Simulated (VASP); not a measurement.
Input:

```
CELL_PARAMETERS angstrom
      3.14732     0.00000     0.00000
      0.00000     3.14732     0.00000
      0.00000     0.00000     3.14732
ATOMIC_POSITIONS crystal
  Zn 0.50000 0.50000 0.50000
  Au 0.00000 0.00000 0.00000
```

These are r2SCAN meta-GGA, VASP's PBE PAW potentials (set 64) (plane waves; VASP) values and carry that method's errors. Run with 480 eV cut-off, 10×10×10 Γ-centred mesh, first-order Methfessel-Paxton smearing of 0.10 eV, potentials Zn Au.

Each row applies one change to this cell, which was relaxed at other settings and keeps the small stress of the first row; at a fixed cut-off the stress holds a Pulay part, so it need not integrate to ΔE exactly. Moving Zn by 0.025 Å along x gives the same crystal as moving Au by -0.025 Å along x, so the differences between those two rows are numerical noise, and stress changes of about 0.1 GPa carry no meaning. The split between σxx and σyy under strain is a tetragonal shear response, which in this metal may also hang on the k-mesh. Stress is in GPa, positive when the cell is compressed.

```
change                                    ΔE (meV/atom)         σxx         σyy         σzz  largest shear component, with its sign (GPa)  largest force (eV/Å)
----------------------------------------  -------------  ----------  ----------  ----------  --------------------------------------------  --------------------
none                                                0.0        0.37        0.37        0.37                                          0.00                 0.000
atom 2 (Au) moved by -0.200 Å along y              34.3        3.25        0.94        3.25                                          0.00                 0.686
atom 2 (Au) moved by 0.200 Å along z               34.3        3.25        3.25        0.94                                          0.00                 0.686
atom 2 (Au) moved by 0.025 Å along y                0.5        0.41        0.38        0.41                                          0.00                 0.085
atom 2 (Au) moved by -0.050 Å along x        (withheld)  (withheld)  (withheld)  (withheld)                                    (withheld)            (withheld)
atom 1 (Zn) moved by 0.025 Å along x                0.6        0.49        0.37        0.37                                          0.00                 0.089
uniaxial strain of -3.0 % along x            (withheld)  (withheld)  (withheld)  (withheld)                                    (withheld)            (withheld)
atom 2 (Au) moved by -0.025 Å along x               0.5        0.38        0.41        0.41                                          0.00                 0.085
biaxial strain of +2.0 % in the yz plane            8.3       -5.20       -4.25       -4.25                                          0.00                 0.000
```

Q: Some entries are withheld; supply them.

A: 
- atom 2 (Au) moved by -0.050 Å along x, ΔE (meV/atom): 2.1
- atom 2 (Au) moved by -0.050 Å along x, σxx: 0.39
- atom 2 (Au) moved by -0.050 Å along x, σyy: 0.54
- atom 2 (Au) moved by -0.050 Å along x, σzz: 0.54
- atom 2 (Au) moved by -0.050 Å along x, largest shear component, with its sign (GPa): 0.00
- atom 2 (Au) moved by -0.050 Å along x, largest force (eV/Å): 0.171
- uniaxial strain of -3.0 % along x, ΔE (meV/atom): 6.7
- uniaxial strain of -3.0 % along x, σxx: 5.09
- uniaxial strain of -3.0 % along x, σyy: 5.04
- uniaxial strain of -3.0 % along x, σzz: 5.04
- uniaxial strain of -3.0 % along x, largest shear component, with its sign (GPa): 0.00
- uniaxial strain of -3.0 % along x, largest force (eV/Å): 0.000

Failed runs are left out, and for metals the shear rows, which the mesh's noise covers.

The compound is AuZn in the CsCl type structure. The electron count is odd and the run is not spin-polarised, which forces a metal.
